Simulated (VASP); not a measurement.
Method: LDA (Ceperley-Alder, Perdew-Zunger), VASP's LDA PAW potentials (set 64) (plane waves; VASP).

Input for VASP

### INCAR
```
ALGO=Normal
EDIFF=1E-6
EDIFFG=-0.01
ENCUT=500
IBRION=2
ISIF=3
ISMEAR=0
LASPH=T
LATTICE_CONSTRAINTS=.FALSE. .FALSE. .TRUE.
LCHARG=F
LMAXMIX=4
LREAL=F
LWAVE=F
NELM=100
NSW=30
PREC=Accurate
SIGMA=0.05
SYSTEM=ZnS
```

File KPOINTS:
```
Automatic mesh
0
Gamma
6 6 4
0 0 0
```

POSCAR:
```
ZnS
1
    3.8611268338     0.0000000000     0.0000000000
    0.0000000000     3.8611268338     0.0000000000
    0.0000000000     0.0000000000     5.1033353642
Zn S
2 2
Direct
  0.0000000000   0.0000000000   0.0000000000
  0.5000000000   0.5000000000   0.5000000000
  0.5000000000   0.0000000000   0.2500000000
  0.0000000000   0.5000000000   0.7500000000
```

POTCAR, in this order: Zn S (LDA.64 set). Program: vasp_std.

Output

**OSZICAR**
```
       N       E                     dE             d eps       ncg     rms          rms(c)
DAV:   1     0.232804509344E+03    0.23280E+03   -0.17450E+04  1320   0.194E+03
DAV:   2     0.472813791748E+01   -0.22808E+03   -0.22289E+03  1398   0.378E+02
DAV:   3    -0.167107527219E+02   -0.21439E+02   -0.21355E+02  1578   0.117E+02
DAV:   4    -0.172359876086E+02   -0.52523E+00   -0.52450E+00  1494   0.188E+01
DAV:   5    -0.172450608152E+02   -0.90732E-02   -0.90725E-02  1590   0.248E+00    0.107E+01
DAV:   6    -0.163929894095E+02    0.85207E+00   -0.21173E+00  1996   0.450E+01    0.804E+00
DAV:   7    -0.163992883620E+02   -0.62990E-02   -0.17789E+00  1362   0.823E+00    0.340E+00
DAV:   8    -0.163759338544E+02    0.23355E-01   -0.90323E-02  1758   0.338E+00    0.112E+00
DAV:   9    -0.163747524060E+02    0.11814E-02   -0.17473E-02  1794   0.208E+00    0.278E-01
DAV:  10    -0.163748108463E+02   -0.58440E-04   -0.72440E-04  1532   0.293E-01    0.183E-01
DAV:  11    -0.163748291102E+02   -0.18264E-04   -0.93401E-05  1706   0.130E-01    0.844E-02
DAV:  12    -0.163748239907E+02    0.51194E-05   -0.20915E-05  1512   0.869E-02    0.149E-02
DAV:  13    -0.163748241794E+02   -0.18866E-06   -0.16045E-06   900   0.108E-02
   1 F= -.16374824E+02 E0= -.16374824E+02  d E =-.163748E+02
```

**OUTCAR**
```
------------------------ aborting loop because EDIFF is reached ----------------------------------------
  FORCE on cell =-STRESS in cart. coord.  units (eV):
  Direction    XX          YY          ZZ          XY          YZ          ZX
  --------------------------------------------------------------------------------------
  Total       -1.3127159     -1.3127159     -0.0228648      0.0000000      0.0000000      0.0000000
  in kB      -27.6438857    -27.6438857     -0.4815000      0.0000000      0.0000000      0.0000000
  external PRESSURE =     -18.5897571 kB  Pullay stress =       0.0000000 kB
  volume of cell :       76.08
      direct lattice vectors                 reciprocal lattice vectors
     3.861126834  0.000000000  0.000000000     0.258991751  0.000000000  0.000000000
     0.000000000  3.861126834  0.000000000     0.000000000  0.258991751  0.000000000
     0.000000000  0.000000000  5.103335364     0.000000000  0.000000000  0.195950281
  FREE ENERGIE OF THE ION-ELECTRON SYSTEM (eV)
  ---------------------------------------------------
  free  energy   TOTEN  =       -16.3748241794 eV

  energy  without entropy=      -16.3748241794  energy(sigma->0) =      -16.37482418

 reached required accuracy - stopping structural energy minimisation
```
(Selected blocks of OUTCAR.)

The compound is ZnS in the zinc blende structure. This cell is a film held at an in-plane strain of +3 % and +3 %.
